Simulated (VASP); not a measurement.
These are PBE GGA, VASP's PBE PAW potentials (set 64) (plane waves; VASP) values and carry that method's errors.

VASP input:

File KPOINTS:
```
Automatic mesh
0
G
10 10 10
```

**INCAR**
```
ALGO=Normal
EDIFF=1E-6
ENCUT=300
GGA=PE
ISIF=2
ISMEAR=0
LASPH=T
LCHARG=F
LREAL=F
LWAVE=F
NELM=100
PREC=Accurate
SIGMA=0.272
SYSTEM=Ca
```

POSCAR:
```
Ca
1
    0.0000000000     2.8333030000     2.8333030000
    2.8333030000     0.0000000000     2.8333030000
    2.8333030000     2.8333030000     0.0000000000
Ca
1
Direct
  0.0000000000   0.0000000000   0.0000000000
```

POTCAR, in this order: Ca_sv (PBE.64 set). Program: vasp_std.

The run wrote:

OUTCAR:
```
 ion  position               nearest neighbor table
   1  0.000  0.000  0.000-
  LATTYP: Found a face centered cubic cell.
 ALAT       =     5.6666060000
 Subroutine PRICEL returns:
 Original cell was already a primitive cell.
 Subroutine GETGRP returns: Found 48 space group operations
The static configuration has the point symmetry O_h .
The dynamic configuration has the point symmetry O_h .
 Subroutine INISYM returns: Found 48 space group operations
 Subroutine IBZKPT returns following result:
 Found     47 irreducible k-points:

 Following reciprocal coordinates:
            Coordinates               Weight
  0.000000  0.000000  0.000000      1.000000
  0.100000  0.000000  0.000000      8.000000
  0.200000  0.000000  0.000000      8.000000
  0.300000  0.000000  0.000000      8.000000
  0.400000  0.000000  0.000000      8.000000
  0.500000  0.000000  0.000000      4.000000
  0.100000  0.100000  0.000000      6.000000
  0.200000  0.100000  0.000000     24.000000
  0.300000  0.100000  0.000000     24.000000
  0.400000  0.100000  0.000000     24.000000
  0.500000  0.100000  0.000000     24.000000
 -0.400000  0.100000  0.000000     24.000000
 -0.300000  0.100000  0.000000     24.000000
 -0.200000  0.100000  0.000000     24.000000
 -0.100000  0.100000  0.000000     12.000000
  0.200000  0.200000  0.000000      6.000000
  0.300000  0.200000  0.000000     24.000000
  0.400000  0.200000  0.000000     24.000000
  0.500000  0.200000  0.000000     24.000000
 -0.400000  0.200000  0.000000     24.000000
 -0.300000  0.200000  0.000000     24.000000
 -0.200000  0.200000  0.000000     12.000000
  0.300000  0.300000  0.000000      6.000000
  0.400000  0.300000  0.000000     24.000000
  0.500000  0.300000  0.000000     24.000000
...
```

File OSZICAR:
```
       N       E                     dE             d eps       ncg     rms          rms(c)
DAV:   1     0.420114597065E+02    0.42011E+02   -0.38716E+03   854   0.668E+02
DAV:   2    -0.103606527098E+01   -0.43048E+02   -0.42860E+02   903   0.181E+02
DAV:   3    -0.193190899020E+01   -0.89584E+00   -0.89089E+00  1361   0.254E+01
DAV:   4    -0.195017242523E+01   -0.18263E-01   -0.18249E-01  1216   0.306E+00
DAV:   5    -0.195049013448E+01   -0.31771E-03   -0.31720E-03  1432   0.245E-01    0.221E+00
DAV:   6    -0.194777125388E+01    0.27189E-02   -0.12108E-02  1043   0.127E+00    0.136E+00
DAV:   7    -0.194994113884E+01   -0.21699E-02   -0.14521E-02  1047   0.147E+00    0.982E-02
DAV:   8    -0.194950408755E+01    0.43705E-03   -0.23750E-03  1011   0.513E-01    0.186E-02
DAV:   9    -0.194952213049E+01   -0.18043E-04   -0.15850E-04  1310   0.771E-02    0.104E-02
DAV:  10    -0.194952338253E+01   -0.12520E-05   -0.16255E-05  1090   0.476E-02    0.422E-03
DAV:  11    -0.194952306938E+01    0.31314E-06   -0.13466E-06  1235   0.137E-02
   1 F= -.19495231E+01 E0= -.19269125E+01  d E =-.452212E-01
```

OUTCAR:
```
------------------------ aborting loop because EDIFF is reached ----------------------------------------
  FORCE on cell =-STRESS in cart. coord.  units (eV):
  Direction    XX          YY          ZZ          XY          YZ          ZX
  --------------------------------------------------------------------------------------
  Total       -0.3660631     -0.3660631     -0.3660631      0.0000000     -0.0000000      0.0000000
  in kB      -12.8931044    -12.8931044    -12.8931044      0.0000000     -0.0000000      0.0000000
  external PRESSURE =     -12.8931044 kB  Pullay stress =       0.0000000 kB
  volume of cell :       45.49
      direct lattice vectors                 reciprocal lattice vectors
     0.000000000  2.833303000  2.833303000    -0.176472478  0.176472478  0.176472478
     2.833303000  0.000000000  2.833303000     0.176472478 -0.176472478  0.176472478
     2.833303000  2.833303000  0.000000000     0.176472478  0.176472478 -0.176472478
 POSITION                                       TOTAL-FORCE (eV/Angst)
 -----------------------------------------------------------------------------------
      0.00000      0.00000      0.00000         0.000000      0.000000      0.000000
 -----------------------------------------------------------------------------------
    total drift:                               -0.000000     -0.000000     -0.000000
  FREE ENERGIE OF THE ION-ELECTRON SYSTEM (eV)
  ---------------------------------------------------
  free  energy   TOTEN  =        -1.9495230694 eV

  energy  without entropy=       -1.9043018716  energy(sigma->0) =       -1.92691247
```
(Selected blocks of OUTCAR.)

At this cut-off the stress carries a Pulay error, which pulls relaxed volumes low.

The structure is fcc Ca from a computed database's entry, with its cell scaled. The cell was not relaxed at this level: it is stretched past its equilibrium volume, which is the main reason for the negative pressure.
